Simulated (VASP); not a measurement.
These are r2SCAN meta-GGA, VASP's PBE PAW potentials (set 64) (plane waves; VASP) values and carry that method's errors.

VASP ran on this input.

### KPOINTS
```
Automatic mesh
0
Gamma
12 12 12
0 0 0
```

**INCAR**
```
# general
SYSTEM  = C
PREC    = Accurate
ENCUT   = 520   # plane-wave cut-off (eV)
LREAL   = .False.   # projection in real space or not
LASPH   = .True.   # aspherical one-centre terms

# electronic loop
EDIFF   = 1E-6
NELM    = 100   # most electronic steps
ALGO    = Normal   # blocked Davidson
LMIXTAU = .True.

# smearing
ISMEAR  = 0   # Gaussian
SIGMA   = 0.05   # width (eV)

# functional
METAGGA = R2SCAN

# ions
IBRION  = 2   # conjugate gradients
NSW     = 60   # most ionic steps
ISIF    = 3
EDIFFG  = -0.01

# output
LWAVE   = .False.
LCHARG  = .False.
```

### POSCAR
```
C
1
    2.0145600000     0.0000000000     0.0000000000
    0.0000000000     2.0145600000     0.0000000000
    0.0000000000     0.0000000000     2.0145600000
C
1
Direct
  0.0000000000   0.0000000000   0.0000000000
```

POTCAR, in this order: C (PBE.64 set). Program: vasp_std.

Energy and stress use the plane-wave basis of the starting cell.

**Question.** Predict the energy per atom (σ→0), volume per atom, band gap (on the k-mesh).

**Answer.** 
```json
{
  "energy per atom (σ→0)": "-676.3 kJ/mol of atoms",
  "band gap (on the k-mesh)": "none (metal, semimetal or under 0.01 eV)",
  "volume_per_atom": "5.67 Å³/atom"
}
```

OSZICAR:
```
...
DAV:   3    -0.700941474382E+01    0.19558E-04   -0.24698E-05  1008   0.582E-02    0.356E-03
DAV:   4    -0.700944114287E+01   -0.26399E-04   -0.14636E-05  1008   0.383E-02    0.876E-04
DAV:   5    -0.700944121162E+01   -0.68752E-07   -0.61746E-08   546   0.318E-03
  14 F= -.70094412E+01 E0= -.70089569E+01  d E =-.183000E-03
       N       E                     dE             d eps       ncg     rms          rms(c)
DAV:   1    -0.700944914320E+01   -0.80003E-05   -0.21817E-04  1008   0.137E-01    0.116E-02
DAV:   2    -0.700944952208E+01   -0.37889E-06   -0.48742E-06  1050   0.222E-02
  15 F= -.70094495E+01 E0= -.70089700E+01  d E =-.191311E-03
```

The structure was generated: C was put into the simple-cubic type (Pm-3m), which need not be its known phase. This run relaxes it. Symmetry was kept, so distortions that lower it aren't found.
